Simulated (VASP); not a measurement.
Method: PBE GGA, VASP's PBE PAW potentials (set 64) (plane waves; VASP).

A VASP calculation is set up with these files.

### POSCAR
```
PtAl2(110) slab
1
    4.2024604987     0.0000000000     0.0000000000
    0.0000000000     5.9431767418     0.0000000000
    0.0000000000     0.0000000000    27.6915864244
Al Pt
12 6
Direct
  0.5000000000   0.2350956252   0.3132583286
  0.0000000000   0.2490973719   0.3869698976
  1.0000000000   0.7509026281   0.3869698976
  0.5000000000   0.7649043748   0.3132583286
  0.5000000000   0.2500520857   0.4617025075
  0.0000000000   0.2499479143   0.5382974925
  1.0000000000   0.7500520857   0.5382974925
  0.5000000000   0.7499479143   0.4617025075
  0.5000000000   0.2509026281   0.6130301024
  0.0000000000   0.2649043748   0.6867416714
  1.0000000000   0.7350956252   0.6867416714
  0.5000000000   0.7490973719   0.6130301024
  0.0000000000   0.0000000000   0.3131163590
  0.5000000000   0.5000000000   0.3844035978
  0.0000000000   0.0000000000   0.4623729396
  0.5000000000   0.5000000000   0.5376270604
  0.0000000000   0.0000000000   0.6155964022
  0.5000000000   0.5000000000   0.6868836410
```

**KPOINTS**
```
Automatic mesh
0
Gamma
7 5 1
0 0 0
```

**INCAR**
```
SYSTEM = PtAl2(110) slab
PREC = Normal; ENCUT = 400; LREAL = Auto
LASPH = .True.
EDIFF = 1E-6; NELM = 100; NELMIN = 4
ALGO = Normal; LMAXMIX = 6
ISMEAR = 1; SIGMA = 0.1
GGA = PE
LWAVE = .False.; LCHARG = .False.; LORBIT = 11
LVHAR = .True.
DIPOL = 0.5 0.5 0.5
LDIPOL = .True.; IDIPOL = 3
```

POTCAR, in this order: Al Pt (PBE.64 set). Program: vasp_std. Read from the step before: WAVECAR.

The run wrote:

OSZICAR:
```
       N       E                     dE             d eps       ncg     rms          rms(c)
DAV:   1    -0.934241424698E+02   -0.93424E+02   -0.92682E-04  1694   0.184E-01    0.490E-02
DAV:   2    -0.934242712575E+02   -0.12879E-03   -0.39297E-03  1766   0.403E-01    0.657E-02
DAV:   3    -0.934238187851E+02    0.45247E-03   -0.11132E-03  1850   0.224E-01    0.799E-03
DAV:   4    -0.934238239986E+02   -0.52136E-05   -0.62340E-05  1682   0.240E-02    0.340E-03
DAV:   5    -0.934238242961E+02   -0.29750E-06   -0.22551E-06  1186   0.680E-03
   1 F= -.93423824E+02 E0= -.93421932E+02  d E =-.567706E-02
```

File OUTCAR:
```
------------------------ aborting loop because EDIFF is reached ----------------------------------------
  FORCE on cell =-STRESS in cart. coord.  units (eV):
  Direction    XX          YY          ZZ          XY          YZ          ZX
  --------------------------------------------------------------------------------------
  Total        1.0363859     -2.5178825     -0.3514502      0.0000000      0.0000000      0.0000000
  in kB        2.4008331     -5.8327844     -0.8141498      0.0000000      0.0000000      0.0000000
  external PRESSURE =      -1.4153670 kB  Pullay stress =       0.0000000 kB
  volume of cell :      691.62
      direct lattice vectors                 reciprocal lattice vectors
     4.202460499  0.000000000  0.000000000     0.237955836  0.000000000  0.000000000
     0.000000000  5.943176742  0.000000000     0.000000000  0.168260182  0.000000000
     0.000000000  0.000000000 27.691586424     0.000000000  0.000000000  0.036112052
 POSITION                                       TOTAL-FORCE (eV/Angst)
 -----------------------------------------------------------------------------------
      2.10123      1.39721      8.67462         0.000000      0.001492      0.004364
      0.00000      1.48043     10.71581         0.000000     -0.007827     -0.015598
      0.00000      4.46275     10.71581        -0.000000      0.007827     -0.015598
      2.10123      4.54596      8.67462         0.000000     -0.001492      0.004364
      2.10123      1.48610     12.78527         0.000000      0.005926      0.005900
      0.00000      1.48548     14.90631         0.000000     -0.005926     -0.005900
      0.00000      4.45769     14.90631         0.000000      0.005926     -0.005900
      2.10123      4.45707     12.78527         0.000000     -0.005926      0.005900
      2.10123      1.49116     16.97578        -0.000000      0.007827      0.015598
      0.00000      1.57437     19.01697         0.000000     -0.001492     -0.004364
      0.00000      4.36880     19.01697         0.000000      0.001492     -0.004364
      2.10123      4.45202     16.97578         0.000000     -0.007827      0.015598
      0.00000      0.00000      8.67069         0.000000      0.000000      0.003930
      2.10123      2.97159     10.64475         0.000000      0.000000      0.004853
      0.00000      0.00000     12.80384         0.000000      0.000000      0.009916
      2.10123      2.97159     14.88775         0.000000      0.000000     -0.009916
      0.00000      0.00000     17.04684         0.000000      0.000000     -0.004853
      2.10123      2.97159     19.02090         0.000000      0.000000     -0.003930
 -----------------------------------------------------------------------------------
    total drift:                                0.000000     -0.000000     -0.000000
  FREE ENERGIE OF THE ION-ELECTRON SYSTEM (eV)
  ---------------------------------------------------
  free  energy   TOTEN  =       -93.4238242961 eV

  energy  without entropy=      -93.4181472371  energy(sigma->0) =      -93.42193194

 total charge

# of ion       s       p       d       tot
------------------------------------------
    1        0.449   0.320   0.000   0.769
    2        0.399   0.361   0.000   0.760
    3        0.399   0.361   0.000   0.760
    4        0.449   0.320   0.000   0.769
    5        0.398   0.354   0.000   0.752
    6        0.398   0.354   0.000   0.752
    7        0.398   0.354   0.000   0.752
    8        0.398   0.354   0.000   0.752
    9        0.399   0.361   0.000   0.760
   10        0.449   0.320   0.000   0.769
   11        0.449   0.320   0.000   0.769
   12        0.399   0.361   0.000   0.760
   13        0.822   0.532   8.188   9.543
   14        0.829   0.710   8.148   9.687
   15        0.822   0.723   8.145   9.690
   16        0.822   0.723   8.145   9.690
   17        0.829   0.710   8.148   9.687
   18        0.822   0.532   8.188   9.543
--------------------------------------------------
tot          9.931   8.072  48.962  66.965
```
(Selected blocks of OUTCAR.)

The cell is a thin slab with vacuum, built from PtAl2 (fluorite): (110) face.
